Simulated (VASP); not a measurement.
# LuSe (Immm) in VASP: notebook, part 2 of 2

VASP 6.6.1. Earlier steps stand in the parts before.

## 4. Single point, PBEsol

This run uses another cell than the first one, of 22.19 Å³/atom.

INCAR reads:

```
PREC     = Accurate       # precision mode
ENCUT    = 520            # plane-wave cutoff, eV
EDIFF    = 1E-7           # SCF threshold, eV
ISMEAR   = 0              # smearing method
SIGMA    = 0.15           # smearing width, eV
LREAL    = False          # projectors in reciprocal space
LASPH    = True           # aspherical terms in the spheres
NELM     = 60             # most SCF steps
ALGO     = Normal         # electronic algorithm
ISIF     = 2              # what is computed and relaxed
LWAVE    = False          # write WAVECAR
LCHARG   = True           # write CHGCAR
GGA      = PS             # functional
LELF     = True           # ELF
LVHAR    = True         
NBANDS   = 22             # bands
```

KPOINTS reads:

```
regular mesh
0
Gamma
  14 14 14
```

POSCAR reads:

```
LuSe
1.0
   -0.1457282684      2.8312920709      2.7757765401
    2.8312920709     -0.1457282684      2.7757765401
    2.6855638025      2.6855638025      0.0000000000
Lu Se
1 1
Direct
    0.5000000000      0.5000000000      0.5000000000
    0.0000000000      0.0000000000      0.0000000000
```

Potentials or basis: VASP PAW PBE potentials, release 64 (Lu, Se).

The run is started by

```console
cat potpaw_PBE.64/Lu/POTCAR potpaw_PBE.64/Se/POTCAR > POTCAR
mpirun -np 1 vasp_std > vasp.out
```

OUTCAR:

```text
PREC = Accurate
   ENCUT = 520
   EDIFF = 1E-7
   ISMEAR = 0
   LREAL = False
   LASPH = True
   NELM = 60
   ISIF = 2
   GGA = PS

 ion  position               nearest neighbor table
   1  0.500  0.500  0.500-   2 2.78   2 2.78   2 2.84   2 2.84   2 2.84   2 2.84
   2  0.000  0.000  0.000-   1 2.78   1 2.78   1 2.84   1 2.84   1 2.84   1 2.84

  LATTYP: Found a body centered orthorhombic cell.
 ALAT       =     3.7979607521
 B/A-ratio  =     1.1085271318
 C/A-ratio  =     1.4617194443

  Lattice vectors:

 A1 = (   0.1457282684,  -2.8312920709,  -2.7757765401)
 A2 = (  -0.1457282684,   2.8312920709,  -2.7757765401)
 A3 = (   2.8312920709,  -0.1457282684,   2.7757765401)

Analysis of symmetry for initial positions (statically):
=====================================================================
 Subroutine PRICEL returns:
 Original cell was already a primitive cell.

 Routine SETGRP: Setting up the symmetry group for a
 body centered orthorhombic supercell.

 Subroutine GETGRP returns: Found  8 space group operations
 (whereof  8 operations were pure point group operations)
 out of a pool of  8 trial point group operations.

The static configuration has the point symmetry D_2h.

Analysis of symmetry for dynamics (positions and initial velocities):
=====================================================================
 Subroutine PRICEL returns:
 Original cell was already a primitive cell.

 Routine SETGRP: Setting up the symmetry group for a
 body centered orthorhombic supercell.

 Subroutine GETGRP returns: Found  8 space group operations
 (whereof  8 operations were pure point group operations)
 out of a pool of  8 trial point group operations.

The dynamic configuration has the point symmetry D_2h.

 Subroutine INISYM returns: Found  8 space group operations
 (whereof  8 operations are pure point group operations),
 and found     1 'primitive' translations
[... 103 lines left out ...]
   POTIM  = 0.5000    time-step for ionic-motion
   TEBEG  =    0.0;   TEEND  =   0.0 temperature during run
   PSTRESS=    0.0 pullay stress
   NELECT =      31.0000    total number of electrons
   NUPDOWN=      -1.0000    fix difference up-down
   EMIN   =  10.00;   EMAX   =-10.00  energy-range for DOS
   EFERMI =   0.00;   METHOD = LEGACY
   ISMEAR =     0;   SIGMA  =   0.15  broadening in eV -4-tet -1-fermi 0-gaus
   EFERMI_NEDOS =   21; number of points for ismear=-14 and -15
   IALGO  =     38    algorithm
   IMIX   =      4    mixing-type and parameters
     AMIX     =   0.40;   BMIX     =  1.00
     AMIX_MAG =   1.60;   BMIX_MAG =  1.00
  volume/ion in A,a.u.               =      22.19       149.76
  Fermi-wavevector in a.u.,A,eV,Ry     =   1.452507  2.744840 28.705240  2.109776
  Thomas-Fermi vector in A             =   2.569881
   LORBIT       =      0    0 simple, 1 ext, 2 COOP (PROOUT), +10 PAW based schemes
   GGA     = PS    functional components
   LHFCALC =     F    Hartree Fock is set to
   AEXX    =    0.0000 exact exchange contribution
   IVDW    =     0    specifies the selected vdW correction
   LEPSILON=     F    determine dielectric tensor
   LRPA    =     F    only Hartree local field effects (RPA)
 non-spin polarized calculation
 Gauss-broadening in eV      SIGMA  =   0.15
  energy-cutoff  :      520.00
  volume of cell :       44.38
 maximum number of plane-waves:      1213
 NGX is ok and might be reduce to    30
   NGX = 15   NGY = 15   NGZ = 15

 number of electron      30.9999987 magnetization

 Free energy of the ion-electron system (eV)
  ---------------------------------------------------
  ext. energy  EPLUGINS =         0.00000000
  ---------------------------------------------------
  free energy    TOTEN  =       -12.00453793 eV

  energy without entropy =      -11.99404755  energy(sigma->0) =      -11.99929274

 E-fermi :   5.5193     XC(G=0): -11.1302

 val. band max:        5.5102709084   @ k =  -0.0714  -0.0000   0.2143
 cond. band min:       5.5239690484   @ k =   0.5000   0.2857   0.1429
 fundamental gap:      0.0136981400
 Fermi energy:         5.5193012888

 k-point     1 :       0.0000    0.0000    0.0000
  band No.  band energies     occupation
      1     -51.8218      2.00000
      2     -22.5153      2.00000
      3     -22.4834      2.00000
      4     -22.4403      2.00000
      5     -10.1721      2.00000
      6      -0.6927      2.00000
[... 589 lines left out ...]
     21      10.9447      0.00000
     22      13.0453      0.00000

 [... further k-points ...]
[... 5 lines left out ...]
  --------------------------------------------------------------------------------------
  -------------------------------------------------------------------------------------
  Total       -0.9834376     -0.9834376     -0.0924757      0.3486615      0.0000000      0.0000000
  in kB      -35.4997769    -35.4997769     -3.3381550     12.5858568      0.0000000      0.0000000
  external PRESSURE =     -24.7792363 kB  Pullay stress =       0.0000000 kB

 VOLUME and BASIS-vectors are now :
 -----------------------------------------------------------------------------
  energy-cutoff  :      520.00
  volume of cell :       44.38
      direct lattice vectors                 reciprocal lattice vectors
    -0.145728268  2.831292071  2.775776540    -0.167953169  0.167953169  0.180129774
     2.831292071 -0.145728268  2.775776540     0.167953169 -0.167953169  0.180129774
     2.685563802  2.685563802  0.000000000     0.186180645  0.186180645 -0.180129774

 POSITION                                       TOTAL-FORCE (eV/Angst)
 -----------------------------------------------------------------------------------
      2.68556      2.68556      2.77578         0.000000      0.000000      0.000000
      0.00000      0.00000      0.00000         0.000000      0.000000     -0.000000
 -----------------------------------------------------------------------------------
    total drift:                                0.000000     -0.000000      0.000000

  FREE ENERGIE OF THE ION-ELECTRON SYSTEM (eV)
  ---------------------------------------------------
  free  energy   TOTEN  =       -12.0045379310 eV

  energy  without entropy=      -11.9940475509  energy(sigma->0) =      -11.99929274
```

OSZICAR:

```text
N       E                     dE             d eps       ncg     rms          rms(c)
DAV:   1     0.142468896355E+03    0.14247E+03   -0.12527E+04 25208   0.434E+03
DAV:   2     0.197273309589E+01   -0.14050E+03   -0.13311E+03 21236   0.492E+02
DAV:   3    -0.116206826904E+02   -0.13593E+02   -0.13364E+02 26938   0.884E+01
DAV:   4    -0.121836520803E+02   -0.56297E+00   -0.55594E+00 26778   0.151E+01
DAV:   5    -0.121999158654E+02   -0.16264E-01   -0.16254E-01 25156   0.241E+00    0.627E+00
DAV:   6    -0.120338303227E+02    0.16609E+00   -0.33829E-01 30302   0.276E+01    0.347E+00
DAV:   7    -0.120076147871E+02    0.26216E-01   -0.17802E-01 29906   0.459E+00    0.856E-01
DAV:   8    -0.120044962753E+02    0.31185E-02   -0.18653E-02 30002   0.295E+00    0.126E-01
DAV:   9    -0.120044809008E+02    0.15374E-04   -0.17873E-03 30390   0.833E-01    0.745E-02
DAV:  10    -0.120045391296E+02   -0.58229E-04   -0.25889E-04 29614   0.234E-01    0.201E-02
DAV:  11    -0.120045378612E+02    0.12683E-05   -0.24677E-05 31740   0.861E-02    0.513E-03
DAV:  12    -0.120045379896E+02   -0.12839E-06   -0.34796E-06 22444   0.128E-02    0.137E-03
DAV:  13    -0.120045379310E+02    0.58676E-07   -0.14238E-07 21648   0.636E-03
   1 F= -.12004538E+02 E0= -.11999293E+02  d E =-.104904E-01
```

stdout:

```text
POSCAR found type information on POSCAR LuSe
 POSCAR found :  2 types and       2 ions
 scaLAPACK will be used
 -----------------------------------------------------------------------------
|                                                                             |
|                                                                             |
|     You enforced a specific xc type in the INCAR file but a different       |
|     I HOPE YOU KNOW WHAT YOU ARE DOING!                                     |
|                                                                             |
 -----------------------------------------------------------------------------

 LDA part: xc-table for (Slater+PW92), standard interpolation
 POSCAR, INCAR and KPOINTS ok, starting setup
 FFT: planning ... GRIDC
 FFT: planning ... GRID_SOFT
 FFT: planning ... GRID
 WAVECAR not read
 entering main loop
```

Run time: 7.1 min. Hardware: 1 thread of AMD EPYC 7R43 (Zen 3), shared host; peak memory 0.5 GiB.

Results:

| Item | Value |
| --- | --- |
| Free energy | -12.0045 eV |
| Pressure | -2.5 GPa |
| Band gap on the k mesh | zero (an odd number of electrons rules out a gap without spin polarisation) |

Caveat: the PAW data sets were made with another functional, which shifts forces and pressure a little; spin-orbit coupling is left out, which moves the levels of the heavy elements.

## 5. Overview

```tsv
cell	gap on the mesh (eV)	pressure (GPa)
a = 3.946, b = 3.946, c = 3.827 Å, angles 61.0, 61.0, 62.6°, 2 atoms	none	-1.1
a = 3.970, b = 3.970, c = 3.729 Å, angles 62.0, 62.0, 65.2°, 2 atoms	none	-2.2
a = 3.968, b = 3.968, c = 3.798 Å, angles 61.4, 61.4, 64.1°, 2 atoms	none	-2.5
```

Alike in all rows: task single point; level PBEsol; potentials or basis VASP PAW PBE potentials, release 64 (Lu, Se); no spin polarisation; k mesh 14 × 14 × 14; cutoff (eV) 520; smearing gaussian 0.15 eV.

Caveats: the PAW data sets were made with another functional, which shifts forces and pressure a little; spin-orbit coupling is left out, which moves the levels of the heavy elements.

Total energies depend on the potentials used, so only differences within one code and one set of settings carry meaning.
